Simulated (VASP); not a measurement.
# NdN (Fm-3m) in VASP: further runs

NdN is run at these levels: LDA+U; tasks: single point.

Everything below comes from runs of VASP 6.6.1. Logs are shortened: lines on timing, memory, paths and dates and some standing lists are left out, and cuts for length are marked.

## (1) The cell of the first run

Symmetry: Fm-3m, No. 225, cubic system. Conventional cell: a = 5.132 Å, b = 5.132 Å, c = 5.132 Å, α = 90.00°, β = 90.00°, γ = 90.00°. Nd (site symmetry m-3m) has 6 N at 2.57 Å within 3.4 Å. Within 3.4 Å of N (site symmetry m-3m) lie 6 Nd at 2.57 Å.

## (2) Single point, LDA+U, collinear spin

Input file INCAR:

```
  PREC = Accurate
  ENCUT = 600
  EDIFF = 1E-6
  ISMEAR = 0
  SIGMA = 0.05
  LREAL = False
  LASPH = True
  NELM = 200
  ALGO = Normal
  ISIF = 2
  LWAVE = False
  LCHARG = False
  ISPIN = 2
  MAGMOM = 3.22 -0.12
  LORBIT = 11
  LMAXMIX = 6
  LDAU = True
  LDAUTYPE = 1
  LDAUL = 3 -1
  LDAUU = 3 0
  LDAUJ = 0.5 0
  LDAUPRINT = 1
  GGA = CA
  NBANDS = 20
  GGA_COMPAT = False
```

Input file KPOINTS:

```
Automatic mesh
0
Gamma
  6 6 6
```

Input file POSCAR:

```
NdN
1.0
    0.0000000000      2.5660021500      2.5660021500
    2.5660021500      0.0000000000      2.5660021500
    2.5660021500      2.5660021500      0.0000000000
Nd N
1 1
Direct
    0.5000000000      0.5000000000      0.5000000000
    0.0000000000      0.0000000000      0.0000000000
```

Potentials or basis: VASP PAW PBE potentials, release 64 (Nd, N).

The run is started by

```
> cat potpaw_PBE.64/Nd/POTCAR potpaw_PBE.64/N/POTCAR > POTCAR
> mpirun -np 1 vasp_std > vasp.out
```

OUTCAR:

```text
PREC = Accurate
   ENCUT = 600
   EDIFF = 1E-6
   ISMEAR = 0
   LREAL = False
   LASPH = True
   NELM = 200
   ISIF = 2
   ISPIN = 2
   LORBIT = 11
   GGA = CA

 ion  position               nearest neighbor table
   1  0.500  0.500  0.500-   2 2.57   2 2.57   2 2.57   2 2.57   2 2.57   2 2.57
   2  0.000  0.000  0.000-   1 2.57   1 2.57   1 2.57   1 2.57   1 2.57   1 2.57

  LATTYP: Found a face centered cubic cell.
 ALAT       =     5.1320043000

  Lattice vectors:

 A1 = (   0.0000000000,   2.5660021500,   2.5660021500)
 A2 = (   2.5660021500,   0.0000000000,   2.5660021500)
 A3 = (   2.5660021500,   2.5660021500,   0.0000000000)

Analysis of symmetry for initial positions (statically):
=====================================================================
 Subroutine PRICEL returns:
 Original cell was already a primitive cell.

 Routine SETGRP: Setting up the symmetry group for a
 face centered cubic supercell.

 Subroutine GETGRP returns: Found 48 space group operations
 (whereof 48 operations were pure point group operations)
 out of a pool of 48 trial point group operations.

The static configuration has the point symmetry O_h .

Analysis of symmetry for dynamics (positions and initial velocities):
=====================================================================
 Subroutine PRICEL returns:
 Original cell was already a primitive cell.

 Routine SETGRP: Setting up the symmetry group for a
 face centered cubic supercell.

 Subroutine GETGRP returns: Found 48 space group operations
 (whereof 48 operations were pure point group operations)
 out of a pool of 48 trial point group operations.

The dynamic configuration has the point symmetry O_h .

Analysis of structural, dynamic, and magnetic symmetry:
=====================================================================
 Subroutine PRICEL returns:
 Original cell was already a primitive cell.

 Routine SETGRP: Setting up the symmetry group for a
 face centered cubic supercell.

 Subroutine GETGRP returns: Found 48 space group operations
 (whereof 48 operations were pure point group operations)
 out of a pool of 48 trial point group operations.

The overall configuration has the point symmetry O_h .

 Subroutine INISYM returns: Found 48 space group operations
 (whereof 48 operations are pure point group operations),
 and found     1 'primitive' translations

----------------------------------------------------------------------------------------

                                     Primitive cell

  volume of cell :      33.7910

  direct lattice vectors                    reciprocal lattice vectors
     0.000000000  2.566002150  2.566002150    -0.194855643  0.194855643  0.194855643
     2.566002150  0.000000000  2.566002150     0.194855643 -0.194855643  0.194855643
     2.566002150  2.566002150  0.000000000     0.194855643  0.194855643 -0.194855643

  length of vectors
[... 120 lines left out ...]
spin component  1

  0.3831  0.0000 -0.4512 -0.0000  0.0000  0.0000  0.0000
  0.0000  0.0015 -0.0000 -0.0000  0.0000 -0.0000 -0.0000
 -0.4512 -0.0000  0.6161  0.0000 -0.0000 -0.0000 -0.0000
 -0.0000 -0.0000  0.0000  0.0336 -0.0000 -0.0000 -0.0000
  0.0000  0.0000 -0.0000 -0.0000  0.6161 -0.0000  0.4512
  0.0000 -0.0000 -0.0000 -0.0000 -0.0000  0.9656  0.0000
  0.0000 -0.0000 -0.0000 -0.0000  0.4512  0.0000  0.3831

spin component  2

  0.0142  0.0000  0.0072 -0.0000  0.0000 -0.0000 -0.0000
  0.0000  0.0008  0.0000  0.0000 -0.0000  0.0000 -0.0000
  0.0072  0.0000  0.0105 -0.0000  0.0000 -0.0000  0.0000
 -0.0000  0.0000 -0.0000  0.0198  0.0000 -0.0000 -0.0000
  0.0000 -0.0000  0.0000  0.0000  0.0105  0.0000 -0.0072
 -0.0000  0.0000 -0.0000 -0.0000  0.0000  0.0049 -0.0000
 -0.0000 -0.0000  0.0000 -0.0000 -0.0072 -0.0000  0.0142

 occupancies and eigenvectors

  o =  0.0008  v =  0.0000  0.0000  0.0000  0.0000  0.0000  0.0000  0.0000  0.0000 -1.0000 -0.0000  0.0000 -0.0000  0.0000 -0.0000      0.0000  0.0000  0.0000  0.0000  0.0000  0.0000  0.0000  0.0000  0.0000  0.0000  0.0000  0.0000  0.0000  0.0000
  o =  0.0015  v =  0.0000  1.0000  0.0000 -0.0000  0.0000  0.0000  0.0000  0.0000  0.0000  0.0000  0.0000  0.0000  0.0000  0.0000      0.0000  0.0000  0.0000  0.0000  0.0000  0.0000  0.0000  0.0000  0.0000  0.0000  0.0000  0.0000  0.0000  0.0000
  o =  0.0049  v =  0.0000  0.0000  0.0000  0.0000  0.0000  0.0000  0.0000 -0.0000 -0.0000  0.0000 -0.0000  0.0003 -1.0000  0.0002      0.0000  0.0000  0.0000  0.0000  0.0000  0.0000  0.0000  0.0000  0.0000  0.0000  0.0000  0.0000  0.0000  0.0000
  o =  0.0049  v =  0.0000  0.0000  0.0000  0.0000  0.0000  0.0000  0.0000  0.0014 -0.0000 -0.0018 -0.0000  0.7906  0.0003  0.6124      0.0000  0.0000  0.0000  0.0000  0.0000  0.0000  0.0000  0.0000  0.0000  0.0000  0.0000  0.0000  0.0000  0.0000
  o =  0.0049  v =  0.0000  0.0000  0.0000  0.0000  0.0000  0.0000  0.0000 -0.6124 -0.0000  0.7906 -0.0000  0.0018  0.0000  0.0014      0.0000  0.0000  0.0000  0.0000  0.0000  0.0000  0.0000  0.0000  0.0000  0.0000  0.0000  0.0000  0.0000  0.0000
  o =  0.0198  v =  0.0000  0.0000  0.0000  0.0000  0.0000  0.0000  0.0000  0.7906 -0.0000  0.6124 -0.0000  0.0000 -0.0000 -0.0000      0.0000  0.0000  0.0000  0.0000  0.0000  0.0000  0.0000  0.0000  0.0000  0.0000  0.0000  0.0000  0.0000  0.0000
  o =  0.0198  v =  0.0000  0.0000  0.0000  0.0000  0.0000  0.0000  0.0000  0.0000 -0.0000  0.0000 -0.0005 -0.6124 -0.0000  0.7906      0.0000  0.0000  0.0000  0.0000  0.0000  0.0000  0.0000  0.0000  0.0000  0.0000  0.0000  0.0000  0.0000  0.0000
  o =  0.0198  v =  0.0000  0.0000  0.0000  0.0000  0.0000  0.0000  0.0000  0.0000  0.0000  0.0000  1.0000 -0.0003 -0.0000  0.0004      0.0000  0.0000  0.0000  0.0000  0.0000  0.0000  0.0000  0.0000  0.0000  0.0000  0.0000  0.0000  0.0000  0.0000
  o =  0.0336  v =  0.7906 -0.0000  0.6124 -0.0000  0.0008 -0.0000 -0.0010  0.0000  0.0000  0.0000  0.0000  0.0000  0.0000  0.0000      0.0000  0.0000  0.0000  0.0000  0.0000  0.0000  0.0000  0.0000  0.0000  0.0000  0.0000  0.0000  0.0000  0.0000
  o =  0.0336  v =  0.0010  0.0000  0.0008  0.0126 -0.6123 -0.0000  0.7905  0.0000  0.0000  0.0000  0.0000  0.0000  0.0000  0.0000      0.0000  0.0000  0.0000  0.0000  0.0000  0.0000  0.0000  0.0000  0.0000  0.0000  0.0000  0.0000  0.0000  0.0000
  o =  0.0336  v =  0.0000  0.0000  0.0000  0.9999  0.0077  0.0000 -0.0100  0.0000  0.0000  0.0000  0.0000  0.0000  0.0000  0.0000      0.0000  0.0000  0.0000  0.0000  0.0000  0.0000  0.0000  0.0000  0.0000  0.0000  0.0000  0.0000  0.0000  0.0000
  o =  0.9656  v =  0.6124  0.0000 -0.7906 -0.0000  0.0000  0.0000  0.0000  0.0000  0.0000  0.0000  0.0000  0.0000  0.0000  0.0000      0.0000  0.0000  0.0000  0.0000  0.0000  0.0000  0.0000  0.0000  0.0000  0.0000  0.0000  0.0000  0.0000  0.0000
  o =  0.9656  v =  0.0000  0.0000 -0.0000  0.0000 -0.7903 -0.0239 -0.6122  0.0000  0.0000  0.0000  0.0000  0.0000  0.0000  0.0000      0.0000  0.0000  0.0000  0.0000  0.0000  0.0000  0.0000  0.0000  0.0000  0.0000  0.0000  0.0000  0.0000  0.0000
  o =  0.9656  v = -0.0000  0.0000 -0.0000  0.0000  0.0189 -0.9997  0.0146  0.0000  0.0000  0.0000  0.0000  0.0000  0.0000  0.0000      0.0000  0.0000  0.0000  0.0000  0.0000  0.0000  0.0000  0.0000  0.0000  0.0000  0.0000  0.0000  0.0000  0.0000

 number of electron      19.0000005 magnetization       2.9996082

 Free energy of the ion-electron system (eV)
  ---------------------------------------------------
  ext. energy  EPLUGINS =         0.00000000
  ---------------------------------------------------
  free energy    TOTEN  =       -18.73961346 eV

  energy without entropy =      -18.73919233  energy(sigma->0) =      -18.73940289

 E-fermi :   4.8737     XC(G=0): -11.5796

 val. band max:        4.6157014408   @ k =   0.5000   0.5000   0.0000
 cond. band min:       4.8748244582   @ k =   0.5000   0.5000   0.0000
 fundamental gap:      0.2591230174
 Fermi energy:         4.8736777716

 spin component 1

 k-point     1 :       0.0000    0.0000    0.0000
  band No.  band energies     occupation
      1     -31.4181      1.00000
      2     -12.0291      1.00000
      3     -12.0291      1.00000
      4     -12.0291      1.00000
      5      -7.2298      1.00000
      6       3.5954      1.00000
[... 344 lines left out ...]
      6       2.6234      1.00000
[... 12 lines left out ...]
     19      12.7886      0.00000
     20      13.4295      0.00000
 Fermi energy:         4.8736777716

 spin component 2

 k-point     1 :       0.0000    0.0000    0.0000
  band No.  band energies     occupation
      1     -30.1793      1.00000
      2     -11.0504      1.00000
      3     -11.0504      1.00000
      4     -11.0504      1.00000
      5      -7.2738      1.00000
      6       4.2979      1.00000
[... 357 lines left out ...]
     19      13.4389      0.00000
     20      13.8899      0.00000

------------------------ aborting loop because EDIFF is reached ----------------------------------------

  FORCE on cell =-STRESS in cart. coord.  units (eV):
  Direction    XX          YY          ZZ          XY          YZ          ZX
  --------------------------------------------------------------------------------------
  -------------------------------------------------------------------------------------
  Total       -1.6210093     -1.6210093     -1.6210093     -0.0000000     -0.0000000     -0.0000000
  in kB      -76.8590537    -76.8590537    -76.8590537     -0.0000000     -0.0000000     -0.0000000
  external PRESSURE =     -76.8590537 kB  Pullay stress =       0.0000000 kB

 VOLUME and BASIS-vectors are now :
 -----------------------------------------------------------------------------
  energy-cutoff  :      600.00
  volume of cell :       33.79
      direct lattice vectors                 reciprocal lattice vectors
     0.000000000  2.566002150  2.566002150    -0.194855643  0.194855643  0.194855643
     2.566002150  0.000000000  2.566002150     0.194855643 -0.194855643  0.194855643
     2.566002150  2.566002150  0.000000000     0.194855643  0.194855643 -0.194855643

 POSITION                                       TOTAL-FORCE (eV/Angst)
 -----------------------------------------------------------------------------------
      2.56600      2.56600      2.56600        -0.000000      0.000000     -0.000000
      0.00000      0.00000      0.00000         0.000000     -0.000000      0.000000
 -----------------------------------------------------------------------------------
    total drift:                               -0.000000     -0.000000      0.000000

  FREE ENERGIE OF THE ION-ELECTRON SYSTEM (eV)
  ---------------------------------------------------
  free  energy   TOTEN  =       -18.7396134559 eV

  energy  without entropy=      -18.7391923260  energy(sigma->0) =      -18.73940289

 total charge

# of ion       s       p       d       f       tot
--------------------------------------------------
    1        1.976   5.395   0.556   3.069  10.997
    2        1.237   2.334   0.000   0.000   3.571
--------------------------------------------------
tot          3.213   7.730   0.556   3.069  14.568

 magnetization (x)

# of ion       s       p       d       f       tot
--------------------------------------------------
    1       -0.006  -0.106   0.046   2.922   2.856
    2       -0.006  -0.076   0.000   0.000  -0.082
--------------------------------------------------
tot         -0.012  -0.182   0.046   2.922   2.774
```

It took 66 s on 1 thread of AMD EPYC 7R13 (Zen 3), shared host; peak memory 0.16 GiB.

What came out:

* Free energy: -18.7396 eV
* Pressure: -7.7 GPa
* Band gap on the k mesh: zero (filled and empty bands touch)
* Net moment: 3.00 μB per cell
* Site moments: Nd +2.86; N -0.08 μB
* Valence electrons inside the program's atomic spheres: Nd 11.00; N 3.57

Eigenvalues of the final occupation matrices:
```tsv
site	spin	trace	eigenvalues
site 1 f	1	3.00	0.00 0.03 0.03 0.03 0.97 0.97 0.97
site 1 f	2	0.07	0.00 0.00 0.00 0.00 0.02 0.02 0.02
```

Caveat: the magnetic or orbital state may not be the lowest; the cell stands under tension; the PAW data sets were made with another functional, which shifts forces and pressure a little; spin-orbit coupling is left out, which moves the levels of the heavy elements.

(Continued in part 2 of 2.)

The gap in the log of VASP goes by the Fermi energy; the results here count the filled bands.